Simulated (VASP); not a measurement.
Set up this calculation in VASP 6.6.1, as the native input.

```yaml
Task: single point
Functional: PBE
Potentials_or_basis: VASP PAW PBE potentials, release 64 (Ge_d, K_sv)
Cutoff: 520 eV
k_mesh: 3 × 3 × 3
Occupations: fermi-dirac, width 0.1 eV
Spin: no spin polarisation
Dipole_correction: no
Further_INCAR_settings: ALGO = Normal; EDIFF = 1e-06; NBANDS = 34
```

The structure of KGe3 lies in POSCAR:

```
KGe3
1.0
    4.3684240000      0.0000000000      0.0000000000
    0.0000000000      4.3684240000      0.0000000000
    0.0000000000      0.0000000000      4.3684240000
Ge K
3 1
Direct
   -0.0131207502      0.5856272193      0.5026000223
    0.4973221464     -0.0682257491      0.4747675592
    0.5276188850      0.4890573809      0.0351316630
   -0.0219578045     -0.0119976907     -0.0232191289
```

The cell was built by a generator and needn't be a form met in nature.

These files were run (other wordings do the same):

INCAR

```
SYSTEM = KGe3
  ALGO = Normal
  EDIFF = 1E-6
  ENCUT = 520
  GGA = PE
  ISIF = 2
  ISMEAR = -1
  LASPH = .TRUE.
  LCHARG = .FALSE.
  LREAL = .FALSE.
  LWAVE = .FALSE.
  NBANDS = 34
  NELM = 80
  PREC = Accurate
  SIGMA = 0.1
```

KPOINTS

```
k-points
0
G
  3 3 3
  0 0 0
```

Potentials or basis: VASP PAW PBE potentials, release 64 (Ge_d, K_sv).

Launch:

```console
$ cat potpaw_PBE.64/Ge_d/POTCAR potpaw_PBE.64/K_sv/POTCAR > POTCAR
$ mpirun -np 1 vasp_std > vasp.out
```

It gave:

```
Pressure               : 7.9 GPa
Largest force          : 1.884 eV/Å
Band gap on the k mesh : none (metal or under the smearing width)
```

Caveat: the k mesh is coarse (spacing up to 0.48 Å⁻¹), so the values aren't converged; forces of over 1 eV/Å show positions far from the minimum, so gaps and moduli don't describe the material at rest.

It took 38 s on 1 thread of Intel(R) Xeon(R) Platinum 8259CL CPU @ 2.50GHz (Skylake/Cascade Lake), on a shared host, peak memory 0.18 GiB.
